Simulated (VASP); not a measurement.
# TiPd3 (Pm-3m) in VASP: notebook

Runs on TiPd3. Level: PBEsol+D4. Tasks: relaxation of cell and atoms, single point.

Program: VASP 6.6.1. These are calculated values, not measurements. Logs are shortened: lines on timing, memory, paths and dates and some standing lists are left out, and cuts for length are marked.

### 1 The cell of the first run

Symmetry: Pm-3m, No. 221, cubic system. The conventional cell has a = 4.170 Å, b = 4.170 Å, c = 4.170 Å, α = 90.00°, β = 90.00°, γ = 90.00°. Within 2.8 Å of Ti (site symmetry m-3m) lie 6 Pd at 2.08 Å. Within 2.8 Å of Pd (site symmetry 4/mmm) lie 2 Ti at 2.08 Å.

### 2 Relaxation of cell and atoms, PBEsol+D4

File INCAR:

```
ALGO = Normal ; EDIFF = 1E-7
EDIFFG = -0.02 ; ENCUT = 500
GGA = PS ; GGA_COMPAT = False
IBRION = 2 ; ISIF = 3
ISMEAR = 0 ; IVDW = 13
LASPH = True ; LCHARG = False
LREAL = False ; LWAVE = False
NELM = 120 ; NELMIN = 4
NSW = 60 ; PREC = Accurate
SIGMA = 0.05
```

File KPOINTS:

```
k-points
0
Gamma
  6 6 6
```

File POSCAR:

```
TiPd3
1.0
    4.1700000000      0.0000000000      0.0000000000
    0.0000000000      4.1700000000      0.0000000000
    0.0000000000      0.0000000000      4.1700000000
Ti Pd
1 3
Direct
    0.0000000000      0.0000000000      0.0000000000
    0.5000000000      0.0000000000      0.0000000000
    0.0000000000      0.0000000000      0.5000000000
    0.0000000000      0.5000000000      0.0000000000
```

Potentials or basis: VASP PAW PBE potentials, release 64 (Ti_sv, Pd).

Launch:

```sh
$ cat potpaw_PBE.64/Ti_sv/POTCAR potpaw_PBE.64/Pd/POTCAR > POTCAR
$ mpirun -np 1 vasp_std > vasp.out
```

OUTCAR:

```text
EDIFF = 1E-7
   EDIFFG = -0.02
   ENCUT = 500
   GGA = PS
   IBRION = 2
   ISIF = 3
   ISMEAR = 0
   IVDW = 13
   LASPH = True
   LREAL = False
   NELM = 120
   NELMIN = 4
   NSW = 60
   PREC = Accurate

 ion  position               nearest neighbor table
   1  0.000  0.000  0.000-   2 2.08   3 2.08   4 2.08   3 2.08   4 2.08   2 2.08
   2  0.500  0.000  0.000-   1 2.08   1 2.08   4 2.95   3 2.95   4 2.95   3 2.95   3 2.95   4 2.95
                             3 2.95   4 2.95
   3  0.000  0.000  0.500-   1 2.08   1 2.08   4 2.95   2 2.95   2 2.95   4 2.95   4 2.95   4 2.95
                             2 2.95   2 2.95
   4  0.000  0.500  0.000-   1 2.08   1 2.08   3 2.95   3 2.95   2 2.95   2 2.95   3 2.95   3 2.95
                             2 2.95   2 2.95

  LATTYP: Found a simple cubic cell.
 ALAT       =     4.1700000000

  Lattice vectors:

 A1 = (   4.1700000000,   0.0000000000,   0.0000000000)
 A2 = (   0.0000000000,   4.1700000000,   0.0000000000)
 A3 = (   0.0000000000,   0.0000000000,   4.1700000000)

Analysis of symmetry for initial positions (statically):
=====================================================================
 Subroutine PRICEL returns:
 Original cell was already a primitive cell.

 Routine SETGRP: Setting up the symmetry group for a
 simple cubic supercell.

 Subroutine GETGRP returns: Found 48 space group operations
 (whereof 48 operations were pure point group operations)
 out of a pool of 48 trial point group operations.

The static configuration has the point symmetry O_h .

Analysis of symmetry for dynamics (positions and initial velocities):
=====================================================================
 Subroutine PRICEL returns:
 Original cell was already a primitive cell.

 Routine SETGRP: Setting up the symmetry group for a
 simple cubic supercell.

 Subroutine GETGRP returns: Found 48 space group operations
 (whereof 48 operations were pure point group operations)
 out of a pool of 48 trial point group operations.

The dynamic configuration has the point symmetry O_h .

 Subroutine INISYM returns: Found 48 space group operations
 (whereof 48 operations are pure point group operations),
 and found     1 'primitive' translations

----------------------------------------------------------------------------------------

                                     Primitive cell

  volume of cell :      72.5117

  direct lattice vectors                    reciprocal lattice vectors
     4.170000000  0.000000000  0.000000000     0.239808153  0.000000000  0.000000000
     0.000000000  4.170000000  0.000000000     0.000000000  0.239808153  0.000000000
     0.000000000  0.000000000  4.170000000     0.000000000  0.000000000  0.239808153

  length of vectors
     4.170000000  4.170000000  4.170000000     0.239808153  0.239808153  0.239808153

  position of ions in fractional coordinates (direct lattice)
     0.000000000  0.000000000  0.000000000
     0.500000000  0.000000000  0.000000000
     0.000000000  0.000000000  0.500000000
     0.000000000  0.500000000  0.000000000

  ion indices of the primitive-cell ions
   primitive index   ion index
                 1           1
                 2           2
                 3           3
                 4           4

----------------------------------------------------------------------------------------

 KPOINTS: k-points

Automatic generation of k-mesh.
 Grid dimensions read from file:
 generate k-points for:    6    6    6

 Generating k-lattice:

  Cartesian coordinates                     Fractional coordinates (reciprocal lattice)
     0.039968026  0.000000000  0.000000000     0.166666667  0.000000000  0.000000000
     0.000000000  0.039968026  0.000000000     0.000000000  0.166666667  0.000000000
     0.000000000  0.000000000  0.039968026     0.000000000  0.000000000  0.166666667

  Length of vectors
     0.039968026  0.039968026  0.039968026

  Shift w.r.t. Gamma in fractional coordinates (k-lattice)
     0.000000000  0.000000000  0.000000000

 Subroutine IBZKPT returns following result:
 ===========================================

 Found     20 irreducible k-points:

 Following reciprocal coordinates:
            Coordinates               Weight
  0.000000  0.000000  0.000000      1.000000
  0.166667  0.000000  0.000000      6.000000
  0.333333  0.000000  0.000000      6.000000
  0.500000  0.000000  0.000000      3.000000
  0.166667  0.166667  0.000000     12.000000
  0.333333  0.166667  0.000000     24.000000
[... 12 lines left out ...]
  0.500000  0.500000  0.333333      6.000000
  0.500000  0.500000  0.500000      1.000000
   k-points           NKPTS =     20   k-points in BZ     NKDIM =     20   number of bands    NBANDS=     25
   number of dos      NEDOS =    301   number of ions     NIONS =      4
   total plane-waves  NPLWV =  27000
   dimension x,y,z NGX =    30 NGY =   30 NGZ =   30
   dimension x,y,z NGXF=    60 NGYF=   60 NGZF=   60
   ions per type =               1   3
   NGX,Y,Z   is equivalent  to a cutoff of  11.96, 11.96, 11.96 a.u.
   NGXF,Y,Z  is equivalent  to a cutoff of  23.92, 23.92, 23.92 a.u.
 SYSTEM =  unknown system
   PREC   = accura    normal or accurate (medium, high low for compatibility)
   ISTART =      0    job   : 0-new  1-cont  2-samecut
   ICHARG =      2    charge: 1-file 2-atom 10-const
   ISPIN  =      1    spin polarized calculation?
   LNONCOLLINEAR =      F non collinear calculations
   LSORBIT =      F    spin-orbit coupling
   LASPH  =      T    aspherical Exc in radial PAW
   ENCUT  =  500.0 eV  36.75 Ry    6.06 a.u.   7.60  7.60  7.60*2*pi/ulx,y,z
   NELM   =    120;   NELMIN=  4; NELMDL= -5     # of ELM steps
   EDIFF  = 0.1E-06   stopping-criterion for ELM
   LREAL  =      F    real-space projection
   EDIFFG = -.2E-01   stopping-criterion for IOM
   NSW    =     60    number of steps for IOM
   IBRION =      2    ionic relax: 0-MD 1-quasi-New 2-CG
   NFREE  =      1    steps in history (QN), initial steepest desc. (CG)
   ISIF   =      3    stress and relaxation
   ISYM   =      2    0-nonsym 1-usesym 2-fastsym
   POTIM  = 0.5000    time-step for ionic-motion
   TEBEG  =    0.0;   TEEND  =   0.0 temperature during run
   PSTRESS=    0.0 pullay stress
   NELECT =      42.0000    total number of electrons
   NUPDOWN=      -1.0000    fix difference up-down
   EMIN   =  10.00;   EMAX   =-10.00  energy-range for DOS
   EFERMI =   0.00;   METHOD = LEGACY
   ISMEAR =     0;   SIGMA  =   0.05  broadening in eV -4-tet -1-fermi 0-gaus
   EFERMI_NEDOS =   21; number of points for ismear=-14 and -15
   IALGO  =     38    algorithm
   IMIX   =      4    mixing-type and parameters
     AMIX     =   0.40;   BMIX     =  1.00
     AMIX_MAG =   1.60;   BMIX_MAG =  1.00
  volume/ion in A,a.u.               =      18.13       122.33
  Fermi-wavevector in a.u.,A,eV,Ry     =   1.364652  2.578818 25.337786  1.862275
  Thomas-Fermi vector in A             =   2.490949
   LORBIT       =      0    0 simple, 1 ext, 2 COOP (PROOUT), +10 PAW based schemes
   GGA     = PS    functional components
   LHFCALC =     F    Hartree Fock is set to
   AEXX    =    0.0000 exact exchange contribution
   IVDW    =    13    specifies the selected vdW correction
   LEPSILON=     F    determine dielectric tensor
   LRPA    =     F    only Hartree local field effects (RPA)
 conjugate gradient relaxation of ions
 non-spin polarized calculation
 Gauss-broadening in eV      SIGMA  =   0.05
  energy-cutoff  :      500.00
  volume of cell :       72.51
 maximum number of plane-waves:      1856
   NGX = 15   NGY = 15   NGZ = 15

--------------------------------------- Ionic step        1  -------------------------------------------

 number of electron      42.0000010 magnetization

 Free energy of the ion-electron system (eV)
  ---------------------------------------------------
  ext. energy  EPLUGINS =         0.00000000
  ---------------------------------------------------
  free energy    TOTEN  =       -19.80389203 eV

  energy without entropy =      -19.80224429  energy(sigma->0) =      -19.80306816

 E-fermi :   7.5527     XC(G=0): -11.3853

 val. band max:        7.4999414119   @ k =   0.3333   0.3333   0.3333
 cond. band min:       7.5889444410   @ k =   0.3333   0.3333   0.3333
 fundamental gap:      0.0890030291
 Fermi energy:         7.5527413022

 k-point     1 :       0.0000    0.0000    0.0000
  band No.  band energies     occupation
      1     -49.8417      2.00000
      2     -26.2428      2.00000
      3     -26.2428      2.00000
      4     -26.2428      2.00000
      5       0.1137      2.00000
      6       0.1137      2.00000
[... 1268 lines left out ...]
 POSITION                                       TOTAL-FORCE (eV/Angst)
 -----------------------------------------------------------------------------------
      0.00000      0.00000      0.00000        -0.000000     -0.000000      0.000000
      2.29191     -0.00000      0.00000         0.000000      0.000000      0.000000
     -0.00000     -0.00000      2.29191         0.000000      0.000000      0.000000
     -0.00000      2.29191     -0.00000        -0.000000     -0.000000      0.000000
 -----------------------------------------------------------------------------------
    total drift:                                0.000000      0.000000      0.000000

  FREE ENERGIE OF THE ION-ELECTRON SYSTEM (eV)
  ---------------------------------------------------
  free  energy   TOTEN  =       -23.0762740562 eV

  energy  without entropy=      -23.0735032855  energy(sigma->0) =      -23.07488867

--------------------------------------- Ionic step        5  -------------------------------------------

 number of electron      41.9999935 magnetization

 Free energy of the ion-electron system (eV)
  ---------------------------------------------------
  ext. energy  EPLUGINS =         0.00000000
  ---------------------------------------------------
  free energy    TOTEN  =       -22.31349633 eV

  energy without entropy =      -22.31090229  energy(sigma->0) =      -22.31219931

 E-fermi :   4.3731     XC(G=0):  -9.9576

 val. band max:        4.3727055951   @ k =   0.5000   0.5000   0.5000
 cond. band min:       4.4117914961   @ k =   0.5000   0.5000   0.1667
 fundamental gap:      0.0390859010
 Fermi energy:         4.3731003330

 k-point     1 :       0.0000    0.0000    0.0000
  band No.  band energies     occupation
      1     -52.9809      2.00000
      2     -29.3775      2.00000
      3     -29.3775      2.00000
      4     -29.3775      2.00000
      5      -1.4488      2.00000
      6      -0.9221      2.00000
[... 575 lines left out ...]
 POSITION                                       TOTAL-FORCE (eV/Angst)
 -----------------------------------------------------------------------------------
      0.00000      0.00000      0.00000        -0.000000     -0.000000      0.000000
      2.28577     -0.00000      0.00000         0.000000     -0.000000      0.000000
     -0.00000     -0.00000      2.28577         0.000000      0.000000      0.000000
     -0.00000      2.28577     -0.00000        -0.000000     -0.000000      0.000000
 -----------------------------------------------------------------------------------
    total drift:                                0.000000      0.000000      0.000000

  FREE ENERGIE OF THE ION-ELECTRON SYSTEM (eV)
  ---------------------------------------------------
  free  energy   TOTEN  =       -23.0777332357 eV

  energy  without entropy=      -23.0751391968  energy(sigma->0) =      -23.07643622

 reached required accuracy - stopping structural energy minimisation
```

It took 3 min on 1 thread of Intel Xeon 8481C, shared host; peak memory 0.19 GiB.

Results:

```yaml
Free_energy: -23.0777 eV
Relaxed_volume: 23.89 Å³/atom
Relaxed_cell: a = 4.572 Å, b = 4.572 Å, c = 4.572 Å, α = 90.00°, β = 90.00°, γ = 90.00°
Space_group_after_relaxing_to_0.1_Å: Pm-3m (No. 221)
Energy_gained_by_relaxing: 618.0 meV/atom
Ionic_steps: 5
Pressure_after_relaxing: 0.0 GPa
Dispersion_energy_per_atom: -0.191 eV
```

The path:
| step | energy change (eV) | largest force (eV/Å) | pressure (GPa) | volume (Å³) |
| --- | --- | --- | --- | --- |
| 1 | 0.0000 | 0.0000 | 41.55 | 72.51 |
| 2 | -0.5244 | 0.0000 | -11.56 | 133.89 |
| 3 | -2.4603 | 0.0000 | -1.69 | 97.75 |
| 4 | -2.4707 | 0.0000 | -0.61 | 96.31 |
| 5 | -2.4722 | 0.0000 | 0.01 | 95.54 |

Final structure:
```cif
data_structure
_symmetry_space_group_name_H-M 'P 1'
_symmetry_Int_Tables_number 1
_cell_length_a 4.5715
_cell_length_b 4.5715
_cell_length_c 4.5715
_cell_angle_alpha 90.000
_cell_angle_beta 90.000
_cell_angle_gamma 90.000
_cell_volume 95.54
loop_
_atom_site_label
_atom_site_type_symbol
_atom_site_fract_x
_atom_site_fract_y
_atom_site_fract_z
_atom_site_occupancy
Ti1 Ti 0.00000 0.00000 0.00000 1
Pd1 Pd 0.50000 0.00000 0.00000 1
Pd2 Pd 0.00000 0.00000 0.50000 1
Pd3 Pd 0.00000 0.50000 0.00000 1
```

Levels at points of the mesh, in eV from the Fermi level:
| k point | band 18 | band 19 | band 20 | band 21 | band 22 | band 23 | band 24 | band 25 |
| --- | --- | --- | --- | --- | --- | --- | --- | --- |
| (0.00, 0.00, 0.00) | -2.04 | -2.04 | -1.39 | 1.71 | 1.71 | 2.37 | 2.37 | 2.37 |
| (0.50, 0.00, 0.00) | -2.12 | -2.10 | -2.04 | -1.89 | 0.72 | 1.63 | 1.65 | 1.65 |
| (0.50, 0.50, 0.00) | -2.28 | -1.80 | -1.46 | -0.66 | 0.16 | 0.22 | 0.22 | 1.06 |
| (0.50, 0.50, 0.50) | -1.72 | -1.72 | -1.06 | -1.06 | -1.06 | -0.11 | 0.00 | 0.00 |

Caveat: the volume moved by over 15 % at a fixed basis, so the end points are rough; the highest band is partly filled, so the run has too few bands; the PAW data sets were made with another functional, which shifts forces and pressure a little.

### 3 Single point, PBEsol+D4

This run uses another cell than the first one, of 14.28 Å³/atom.

File INCAR:

```
  PREC = Accurate
  ENCUT = 500
  EDIFF = 1E-6
  ISMEAR = 0
  SIGMA = 0.05
  LREAL = F
  LASPH = T
  NELM = 120
  ALGO = Normal
  ISIF = 2
  LWAVE = F
  LCHARG = T
  GGA = PS
  IVDW = 13
  LELF = T
  LVHAR = T
  NBANDS = 29
  GGA_COMPAT = F
```

File KPOINTS:

```
Automatic mesh
0
Gamma
  6 6 6
```

File POSCAR:

```
TiPd3
1.0
    3.8514633639      0.0000000000      0.0000000000
    0.0000000000      3.8514633639      0.0000000000
    0.0000000000      0.0000000000      3.8514633639
Ti Pd
1 3
Direct
    0.0000000000      0.0000000000      0.0000000000
    0.0000000000      0.5000000000      0.5000000000
    0.5000000000      0.0000000000      0.5000000000
    0.5000000000      0.5000000000      0.0000000000
```

Potentials or basis: VASP PAW PBE potentials, release 64 (Ti_sv, Pd).

Launch:

```sh
$ cat potpaw_PBE.64/Ti_sv/POTCAR potpaw_PBE.64/Pd/POTCAR > POTCAR
$ mpirun -np 1 vasp_std > vasp.out
```

OUTCAR:

```text
PREC = Accurate
   ENCUT = 500
   EDIFF = 1E-6
   ISMEAR = 0
   LREAL = F
   LASPH = T
   NELM = 120
   ISIF = 2
   GGA = PS
   IVDW = 13

 ion  position               nearest neighbor table
   1  0.000  0.000  0.000-   2 2.72   3 2.72   4 2.72   2 2.72   3 2.72   2 2.72   4 2.72   2 2.72
                             3 2.72   4 2.72   3 2.72   4 2.72
   2  0.000  0.500  0.500-   1 2.72   3 2.72   4 2.72   1 2.72   4 2.72   1 2.72   3 2.72   1 2.72
[... 840 lines left out ...]

  FORCE on cell =-STRESS in cart. coord.  units (eV):
  Direction    XX          YY          ZZ          XY          YZ          ZX
  --------------------------------------------------------------------------------------
  -------------------------------------------------------------------------------------
  Total      -0.05851    -0.05851    -0.05851     0.00000    -0.00000     0.00000
  in kB      -1.64080    -1.64080    -1.64080     0.00000    -0.00000     0.00000
  external pressure =       -1.64 kB  Pullay stress =        0.00 kB

 VOLUME and BASIS-vectors are now :
 -----------------------------------------------------------------------------
  energy-cutoff  :      500.00
  volume of cell :       57.13
      direct lattice vectors                 reciprocal lattice vectors
     3.851463364  0.000000000  0.000000000     0.259641571  0.000000000  0.000000000
     0.000000000  3.851463364  0.000000000     0.000000000  0.259641571  0.000000000
     0.000000000  0.000000000  3.851463364     0.000000000  0.000000000  0.259641571

 POSITION                                       TOTAL-FORCE (eV/Angst)
 -----------------------------------------------------------------------------------
      0.00000      0.00000      0.00000         0.000000      0.000000      0.000000
      0.00000      1.92573      1.92573         0.000000      0.000000      0.000000
      1.92573      0.00000      1.92573         0.000000      0.000000      0.000000
      1.92573      1.92573      0.00000         0.000000      0.000000      0.000000
 -----------------------------------------------------------------------------------
    total drift:                                0.000000      0.000000      0.000000

  FREE ENERGIE OF THE ION-ELECTRON SYSTEM (eV)
  ---------------------------------------------------
  free  energy   TOTEN  =       -29.9246714530 eV

  energy  without entropy=      -29.9240283841  energy(sigma->0) =      -29.92434992
```

stdout:

```text
POSCAR found type information on POSCAR TiPd
 POSCAR found :  2 types and       4 ions
 scaLAPACK will be used
 -----------------------------------------------------------------------------
|                                                                             |
|                                                                             |
|     You enforced a specific xc type in the INCAR file but a different       |
|     I HOPE YOU KNOW WHAT YOU ARE DOING!                                     |
|                                                                             |
 -----------------------------------------------------------------------------

 LDA part: xc-table for (Slater+PW92), standard interpolation
 POSCAR, INCAR and KPOINTS ok, starting setup
 FFT: planning ... GRIDC
 FFT: planning ... GRID_SOFT
 FFT: planning ... GRID
 WAVECAR not read
 entering main loop
```

It used 26 s of CPU time on 1 thread of Intel(R) Xeon(R) Processor (Emerald Rapids), with other jobs on the host.

What came out:

```
Free energy                : -29.9247 eV
Pressure                   : -0.2 GPa
Band gap on the k mesh     : zero (bands 21 and 22 overlap by 1.31 eV)
Dispersion energy per atom : -0.249 eV
```

Caveat: the PAW data sets were made with another functional, which shifts forces and pressure a little.

The gap in the log of VASP goes by the Fermi energy; the results here count the filled bands.